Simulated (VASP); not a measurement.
# AlGe6S (Pm-3) in VASP: single point with PBE

Aim: the single point of AlGe6S with PBE.

Everything below comes from runs of VASP 6.6.1. Logs are shortened: lines on timing, memory, paths and dates and some standing lists are left out, and cuts for length are marked.

**1. The cell of the first run**

The structure is cubic, space group Pm-3 (No. 200). The conventional cell has a = 5.342 Å, b = 5.342 Å, c = 5.342 Å, α = 90.00°, β = 90.00°, γ = 90.00°. Al (site symmetry m-3) has 12 Ge at 3.01 Å as nearest neighbours. Ge (site symmetry mm2) has 2 Ge at 2.57 to 2.77 Å as nearest neighbours. S (site symmetry m-3) is surrounded by 12 Ge at 2.96 Å.

The cell was built by a generator and needn't be a form met in nature.

**2. Single point, PBE (species swapped into the Nb6AlSn type (Pm-3, No. 200))**

The input, INCAR:

```
SYSTEM = AlGe6S
PREC     = Accurate       ! precision mode
ENCUT    = 520            ! plane-wave cutoff, eV
EDIFF    = 1E-7           ! SCF threshold, eV
ISMEAR   = 0              ! smearing method
SIGMA    = 0.1            ! smearing width, eV
LREAL    = .False.        ! projectors in reciprocal space
LASPH    = .True.         ! aspherical terms in the spheres
NELM     = 100            ! most SCF steps
ALGO     = Fast           ! electronic algorithm
ISIF     = 2              ! what is computed and relaxed
LWAVE    = .False.        ! write WAVECAR
LCHARG   = .True.         ! write CHGCAR
GGA      = PE             ! functional
LELF     = .True.         ! ELF
LVHAR    = .True.       
NBANDS   = 56             ! bands
```

The input, KPOINTS:

```
Automatic mesh
0
Gamma
  4 4 4
  0 0 0
```

The input, POSCAR:

```
AlGe6S
1.0
    5.3416233438      0.0000000000      0.0000000000
    0.0000000000      5.3416233438      0.0000000000
    0.0000000000      0.0000000000      5.3416233438
Al Ge S
1 6 1
Direct
    0.5000000000      0.5000000000      0.5000000000
    0.0000000000      0.5000000000      0.7594840678
    0.5000000000      0.2405159322      0.0000000000
    0.7594840678      0.0000000000      0.5000000000
    0.0000000000      0.5000000000      0.2405159322
    0.5000000000      0.7594840678      0.0000000000
    0.2405159322      0.0000000000      0.5000000000
    0.0000000000      0.0000000000      0.0000000000
```

Potentials or basis: VASP PAW PBE potentials, release 64 (Al, Ge_d, S).

Run with:

```
$ cat potpaw_PBE.64/Al/POTCAR potpaw_PBE.64/Ge_d/POTCAR potpaw_PBE.64/S/POTCAR > POTCAR
$ mpirun -np 1 vasp_std > vasp.out
```

OUTCAR:

```text
SYSTEM = AlGe6S
   PREC = Accurate
   ENCUT = 520
   EDIFF = 1E-7
   ISMEAR = 0
   LREAL = .False.
   LASPH = .True.
   NELM = 100
   ISIF = 2
   GGA = PE

 ion  position               nearest neighbor table
   1  0.500  0.500  0.500-   2 3.01   3 3.01   4 3.01   5 3.01   6 3.01   7 3.01   3 3.01   6 3.01
                             4 3.01   7 3.01   2 3.01   5 3.01
   2  0.000  0.500  0.759-   5 2.57   5 2.77   1 3.01   1 3.01
   3  0.500  0.241  0.000-   6 2.57   6 2.77   1 3.01   1 3.01
   4  0.759  0.000  0.500-   7 2.57   7 2.77   1 3.01   1 3.01
   5  0.000  0.500  0.241-   2 2.57   2 2.77   1 3.01   1 3.01
   6  0.500  0.759  0.000-   3 2.57   3 2.77   1 3.01   1 3.01
   7  0.241  0.000  0.500-   4 2.57   4 2.77   1 3.01   1 3.01
   8  0.000  0.000  0.000-

  LATTYP: Found a simple cubic cell.
 ALAT       =     5.3416233438

  Lattice vectors:

 A1 = (   5.3416233438,   0.0000000000,   0.0000000000)
 A2 = (   0.0000000000,   5.3416233438,   0.0000000000)
 A3 = (   0.0000000000,   0.0000000000,   5.3416233438)

Analysis of symmetry for initial positions (statically):
=====================================================================
 Subroutine PRICEL returns:
 Original cell was already a primitive cell.

 Routine SETGRP: Setting up the symmetry group for a
 simple cubic supercell.

 Subroutine GETGRP returns: Found 24 space group operations
 (whereof 24 operations were pure point group operations)
 out of a pool of 48 trial point group operations.

The static configuration has the point symmetry T_h .

Analysis of symmetry for dynamics (positions and initial velocities):
=====================================================================
 Subroutine PRICEL returns:
 Original cell was already a primitive cell.

 Routine SETGRP: Setting up the symmetry group for a
 simple cubic supercell.

 Subroutine GETGRP returns: Found 24 space group operations
 (whereof 24 operations were pure point group operations)
 out of a pool of 48 trial point group operations.

The dynamic configuration has the point symmetry T_h .

 Subroutine INISYM returns: Found 24 space group operations
 (whereof 24 operations are pure point group operations),
 and found     1 'primitive' translations

----------------------------------------------------------------------------------------

                                     Primitive cell

  volume of cell :     152.4122

  direct lattice vectors                    reciprocal lattice vectors
     5.341623344  0.000000000  0.000000000     0.187209007  0.000000000  0.000000000
     0.000000000  5.341623344  0.000000000     0.000000000  0.187209007  0.000000000
     0.000000000  0.000000000  5.341623344     0.000000000  0.000000000  0.187209007

  length of vectors
     5.341623344  5.341623344  5.341623344     0.187209007  0.187209007  0.187209007

  position of ions in fractional coordinates (direct lattice)
     0.500000000  0.500000000  0.500000000
     0.000000000  0.500000000  0.759484068
     0.500000000  0.240515932  0.000000000
     0.759484068  0.000000000  0.500000000
     0.000000000  0.500000000  0.240515932
     0.500000000  0.759484068  0.000000000
     0.240515932  0.000000000  0.500000000
     0.000000000  0.000000000  0.000000000

  ion indices of the primitive-cell ions
   primitive index   ion index
                 1           1
                 2           2
                 3           3
                 4           4
                 5           5
                 6           6
                 7           7
                 8           8

----------------------------------------------------------------------------------------

 KPOINTS: Automatic mesh

Automatic generation of k-mesh.
 Grid dimensions read from file:
 generate k-points for:    4    4    4

 Generating k-lattice:

  Cartesian coordinates                     Fractional coordinates (reciprocal lattice)
     0.046802252  0.000000000  0.000000000     0.250000000  0.000000000  0.000000000
     0.000000000  0.046802252  0.000000000     0.000000000  0.250000000  0.000000000
     0.000000000  0.000000000  0.046802252     0.000000000  0.000000000  0.250000000

  Length of vectors
     0.046802252  0.046802252  0.046802252

  Shift w.r.t. Gamma in fractional coordinates (k-lattice)
     0.000000000  0.000000000  0.000000000

 Subroutine IBZKPT returns following result:
 ===========================================

 Found     11 irreducible k-points:

 Following reciprocal coordinates:
            Coordinates               Weight
  0.000000  0.000000  0.000000      1.000000
  0.250000  0.000000  0.000000      6.000000
  0.500000  0.000000  0.000000      3.000000
  0.250000  0.250000  0.000000     12.000000
  0.500000  0.250000  0.000000      6.000000
 -0.250000  0.500000  0.000000      6.000000
  0.500000  0.500000  0.000000      3.000000
  0.250000  0.250000  0.250000      8.000000
  0.500000  0.250000  0.250000     12.000000
  0.500000  0.500000  0.250000      6.000000
  0.500000  0.500000  0.500000      1.000000
   k-points           NKPTS =     11   k-points in BZ     NKDIM =     11   number of bands    NBANDS=     56
   number of dos      NEDOS =    301   number of ions     NIONS =      8
   total plane-waves  NPLWV =  64000
   dimension x,y,z NGX =    40 NGY =   40 NGZ =   40
   dimension x,y,z NGXF=    80 NGYF=   80 NGZF=   80
   ions per type =               1   6   1
   NGX,Y,Z   is equivalent  to a cutoff of  12.45, 12.45, 12.45 a.u.
   NGXF,Y,Z  is equivalent  to a cutoff of  24.90, 24.90, 24.90 a.u.
 SYSTEM =  AlGe6S
   PREC   = accura    normal or accurate (medium, high low for compatibility)
   ISTART =      0    job   : 0-new  1-cont  2-samecut
   ICHARG =      2    charge: 1-file 2-atom 10-const
   ISPIN  =      1    spin polarized calculation?
   LNONCOLLINEAR =      F non collinear calculations
   LSORBIT =      F    spin-orbit coupling
   LASPH  =      T    aspherical Exc in radial PAW
   ENCUT  =  520.0 eV  38.22 Ry    6.18 a.u.   9.93  9.93  9.93*2*pi/ulx,y,z
   NELM   =    100;   NELMIN=  2; NELMDL= -5     # of ELM steps
   EDIFF  = 0.1E-06   stopping-criterion for ELM
   LREAL  =      F    real-space projection
   EDIFFG = 0.1E-05   stopping-criterion for IOM
   NSW    =      0    number of steps for IOM
   IBRION =     -1    ionic relax: 0-MD 1-quasi-New 2-CG
   NFREE  =      0    steps in history (QN), initial steepest desc. (CG)
   ISIF   =      2    stress and relaxation
   ISYM   =      2    0-nonsym 1-usesym 2-fastsym
   POTIM  = 0.5000    time-step for ionic-motion
   TEBEG  =    0.0;   TEEND  =   0.0 temperature during run
   PSTRESS=    0.0 pullay stress
   NELECT =      93.0000    total number of electrons
   NUPDOWN=      -1.0000    fix difference up-down
   EMIN   =  10.00;   EMAX   =-10.00  energy-range for DOS
   EFERMI =   0.00;   METHOD = LEGACY
   ISMEAR =     0;   SIGMA  =   0.10  broadening in eV -4-tet -1-fermi 0-gaus
   EFERMI_NEDOS =   21; number of points for ismear=-14 and -15
   IALGO  =     68    algorithm
   IMIX   =      4    mixing-type and parameters
     AMIX     =   0.40;   BMIX     =  1.00
     AMIX_MAG =   1.60;   BMIX_MAG =  1.00
  volume/ion in A,a.u.               =      19.05       128.57
  Fermi-wavevector in a.u.,A,eV,Ry     =   1.388553  2.623985 26.233124  1.928080
  Thomas-Fermi vector in A             =   2.512668
   LORBIT       =      0    0 simple, 1 ext, 2 COOP (PROOUT), +10 PAW based schemes
   GGA     = PE    functional components
   LHFCALC =     F    Hartree Fock is set to
   AEXX    =    0.0000 exact exchange contribution
   IVDW    =     0    specifies the selected vdW correction
   LEPSILON=     F    determine dielectric tensor
   LRPA    =     F    only Hartree local field effects (RPA)
 non-spin polarized calculation
 RMM-DIIS sequential band-by-band and
 Gauss-broadening in eV      SIGMA  =   0.10
  energy-cutoff  :      520.00
  volume of cell :      152.41
 maximum number of plane-waves:      4130
   NGX = 19   NGY = 19   NGZ = 19

 number of electron      92.9999903 magnetization

 Free energy of the ion-electron system (eV)
  ---------------------------------------------------
  ext. energy  EPLUGINS =         0.00000000
  ---------------------------------------------------
  free energy    TOTEN  =       -32.40733304 eV

  energy without entropy =      -32.40015251  energy(sigma->0) =      -32.40374278

 E-fermi :   6.7077     XC(G=0): -10.9200

 val. band max:        6.5748049366   @ k =   0.5000   0.2500   0.2500
 cond. band min:       6.7941617777   @ k =   0.2500   0.2500   0.0000
 fundamental gap:      0.2193568411
 Fermi energy:         6.7077398151

 k-point     1 :       0.0000    0.0000    0.0000
  band No.  band energies     occupation
      1     -18.2910      2.00000
      2     -18.2845      2.00000
      3     -18.2845      2.00000
      4     -18.2237      2.00000
      5     -18.2237      2.00000
      6     -18.2237      2.00000
[... 48 lines left out ...]
     55       9.5007      0.00000
     56       9.5007      0.00000

 k-point     2 :       0.2500    0.0000    0.0000
  band No.  band energies     occupation
      1     -18.2884      2.00000
      2     -18.2851      2.00000
      3     -18.2556      2.00000
      4     -18.2239      2.00000
      5     -18.2214      2.00000
      6     -18.2137      2.00000
[... 48 lines left out ...]
     55      10.7198      0.00000
     56      10.8742      0.00000

 k-point     3 :       0.5000    0.0000    0.0000
  band No.  band energies     occupation
      1     -18.2867      2.00000
      2     -18.2866      2.00000
      3     -18.2266      2.00000
      4     -18.2193      2.00000
      5     -18.2055      2.00000
      6     -18.2044      2.00000
[... 48 lines left out ...]
     55      10.2371      0.00000
     56      10.5241      0.00000

 k-point     4 :       0.2500    0.2500    0.0000
  band No.  band energies     occupation
      1     -18.2867      2.00000
      2     -18.2579      2.00000
      3     -18.2538      2.00000
      4     -18.2221      2.00000
      5     -18.2135      2.00000
      6     -18.2111      2.00000
[... 48 lines left out ...]
     55      10.0371      0.00000
     56      10.6436      0.00000

 k-point     5 :       0.5000    0.2500    0.0000
  band No.  band energies     occupation
      1     -18.2866      2.00000
      2     -18.2562      2.00000
      3     -18.2221      2.00000
      4     -18.2163      2.00000
      5     -18.2031      2.00000
      6     -18.2028      2.00000
[... 48 lines left out ...]
     55       9.9142      0.00000
     56      10.3330      0.00000

 k-point     6 :      -0.2500    0.5000    0.0000
  band No.  band energies     occupation
      1     -18.2865      2.00000
      2     -18.2560      2.00000
      3     -18.2243      2.00000
      4     -18.2113      2.00000
      5     -18.2086      2.00000
      6     -18.2024      2.00000
[... 48 lines left out ...]
     55      10.3982      0.00000
     56      11.0940      0.00000

 k-point     7 :       0.5000    0.5000    0.0000
  band No.  band energies     occupation
      1     -18.2865      2.00000
      2     -18.2225      2.00000
      3     -18.2167      2.00000
      4     -18.2097      2.00000
      5     -18.2019      2.00000
      6     -18.2003      2.00000
[... 48 lines left out ...]
     55      10.8688      0.00000
     56      11.2318      0.00000

 k-point     8 :       0.2500    0.2500    0.2500
  band No.  band energies     occupation
      1     -18.2589      2.00000
      2     -18.2544      2.00000
      3     -18.2544      2.00000
      4     -18.2132      2.00000
      5     -18.2105      2.00000
      6     -18.2105      2.00000
[... 48 lines left out ...]
     55      10.2281      0.00000
     56      10.2281      0.00000

 k-point     9 :       0.5000    0.2500    0.2500
  band No.  band energies     occupation
      1     -18.2561      2.00000
      2     -18.2560      2.00000
      3     -18.2178      2.00000
      4     -18.2090      2.00000
      5     -18.2066      2.00000
      6     -18.1992      2.00000
[... 48 lines left out ...]
     55      10.4239      0.00000
     56      10.4878      0.00000

 k-point    10 :       0.5000    0.5000    0.2500
  band No.  band energies     occupation
      1     -18.2560      2.00000
      2     -18.2165      2.00000
      3     -18.2162      2.00000
      4     -18.2056      2.00000
      5     -18.1995      2.00000
      6     -18.1977      2.00000
[... 48 lines left out ...]
     55       9.7042      0.00000
     56      10.1843      0.00000

 k-point    11 :       0.5000    0.5000    0.5000
  band No.  band energies     occupation
      1     -18.2156      2.00000
      2     -18.2156      2.00000
      3     -18.2156      2.00000
      4     -18.1955      2.00000
      5     -18.1955      2.00000
      6     -18.1955      2.00000
[... 48 lines left out ...]
     55       8.5812      0.00000
     56       8.9182      0.00000

------------------------ aborting loop because EDIFF is reached ----------------------------------------

  FORCE on cell =-STRESS in cart. coord.  units (eV):
  Direction    XX          YY          ZZ          XY          YZ          ZX
  --------------------------------------------------------------------------------------
  -------------------------------------------------------------------------------------
  Total       -0.1018828     -0.1018828     -0.1018828      0.0000000      0.0000000      0.0000000
  in kB       -1.0710056     -1.0710056     -1.0710056      0.0000000      0.0000000      0.0000000
  external PRESSURE =      -1.0710056 kB  Pullay stress =       0.0000000 kB

 VOLUME and BASIS-vectors are now :
 -----------------------------------------------------------------------------
  energy-cutoff  :      520.00
  volume of cell :      152.41
      direct lattice vectors                 reciprocal lattice vectors
     5.341623344  0.000000000  0.000000000     0.187209007  0.000000000  0.000000000
     0.000000000  5.341623344  0.000000000     0.000000000  0.187209007  0.000000000
     0.000000000  0.000000000  5.341623344     0.000000000  0.000000000  0.187209007

 POSITION                                       TOTAL-FORCE (eV/Angst)
 -----------------------------------------------------------------------------------
      2.67081      2.67081      2.67081         0.000000      0.000000      0.000000
      0.00000      2.67081      4.05688         0.000000     -0.000000     -0.002915
      2.67081      1.28475      0.00000         0.000000      0.002915      0.000000
      4.05688      0.00000      2.67081        -0.002915      0.000000      0.000000
      0.00000      2.67081      1.28475         0.000000      0.000000      0.002915
      2.67081      4.05688      0.00000         0.000000     -0.002915     -0.000000
      1.28475      0.00000      2.67081         0.002915     -0.000000     -0.000000
      0.00000      0.00000      0.00000         0.000000      0.000000      0.000000
 -----------------------------------------------------------------------------------
    total drift:                               -0.000000     -0.000000      0.000000

  FREE ENERGIE OF THE ION-ELECTRON SYSTEM (eV)
  ---------------------------------------------------
  free  energy   TOTEN  =       -32.4073330435 eV

  energy  without entropy=      -32.4001525079  energy(sigma->0) =      -32.40374278
```

Wall time 2.1 min (1 thread of Intel Xeon Platinum 8259CL at 2.50GHz (Skylake/Cascade Lake), shared host); peak memory 0.27 GiB.

What came out:

* Free energy: -32.4073 eV
* Pressure: -0.1 GPa
* Band gap on the k mesh: none (metal or under the smearing width)

Forces on the atoms (eV/Å):
```
Al   0.000  0.000  0.000
Ge   0.000  0.000 -0.003
Ge   0.000  0.003  0.000
Ge  -0.003  0.000  0.000
Ge   0.000  0.000  0.003
Ge   0.000 -0.003  0.000
Ge   0.003  0.000  0.000
S    0.000  0.000  0.000
```

Levels at points of the mesh, in eV from the Fermi level:
| k point | band 44 | band 45 | band 46 | band 47 | band 48 | band 49 | band 50 | band 51 |
| --- | --- | --- | --- | --- | --- | --- | --- | --- |
| (0.00, 0.00, 0.00) | -2.37 | -2.37 | -2.37 | -0.64 | -0.64 | -0.64 | 0.90 | 2.49 |
| (0.50, 0.00, 0.00) | -1.29 | -1.19 | -1.16 | -0.80 | 0.50 | 0.50 | 0.64 | 1.48 |
| (0.50, 0.50, 0.00) | -1.67 | -0.80 | 0.24 | 0.32 | 0.68 | 0.96 | 1.37 | 2.64 |
| (0.50, 0.50, 0.50) | 0.46 | 0.46 | 1.49 | 1.49 | 1.49 | 1.57 | 1.57 | 1.57 |
